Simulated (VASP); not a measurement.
VASP runs on Mn3As (space group Fm-3m) share one base input (PBE GGA, plane waves, VASP's PBE PAW potentials (set 64)) and change the settings named in each case.

**KPOINTS**
```
Automatic mesh
0
Gamma
5 5 5
0 0 0
```

INCAR:
```
ISIF  =  2   # forces and stress, cell fixed
LREAL  =  F
ISPIN  =  2
LASPH  =  T
NELM  =  100
EDIFF  =  1E-6
LORBIT  =  11   # lm-projected
ISMEAR  =  0   # Gaussian
SIGMA  =  0.2
SYSTEM  =  Mn3As
LMAXMIX  =  4
MAGMOM  =  0.0 3*4.0
PREC  =  Accurate
LWAVE  =  F
ENCUT  =  300   # plane-wave cut-off (eV)
ALGO  =  Normal   # blocked Davidson
GGA  =  PE   # PBE
LCHARG  =  F
```

POSCAR:
```
Mn3As
3.0355780
  0.0000000000   1.0000000000   1.0000000000
  1.0000000000   0.0000000000   1.0000000000
  1.0000000000   1.0000000000   0.0000000000
As Mn
1 3
Cart
  0.0000000000   0.0000000000   0.0000000000
  1.0000000000   1.0000000000   1.0000000000
  0.5000000000   0.5000000000   0.5000000000
  1.5000000000   1.5000000000   1.5000000000
```

POTCAR, in this order: As Mn_pv (PBE.64 set). Program: vasp_std.

### Question
The input is changed, and against the base run the pressure falls by 0.05 GPa. Which change was made?
A. KPOINTS 2×2×2 Γ-centred mesh
B. GGA_COMPAT = .FALSE., ISPIN removed, LNONCOLLINEAR = .TRUE., LSORBIT = .TRUE., MAGMOM = 0.0 0.0 0.0 0.0 0.0 4.0 0.0 0.0 4.0 0.0 0.0 4.0, program vasp_ncl
C. GGA = PS

### Answer
B, GGA_COMPAT = .FALSE., ISPIN removed, LNONCOLLINEAR = .TRUE., LSORBIT = .TRUE., MAGMOM = 0.0 0.0 0.0 0.0 0.0 4.0 0.0 0.0 4.0 0.0 0.0 4.0, program vasp_ncl

At this cut-off the stress carries a Pulay error, which pulls relaxed volumes low. The moments were started parallel, and other spin orders were not tried in this run.

The structure was generated: Mn3As was put into an ordered model structure, which need not be its known phase. The cell was not relaxed at this level.
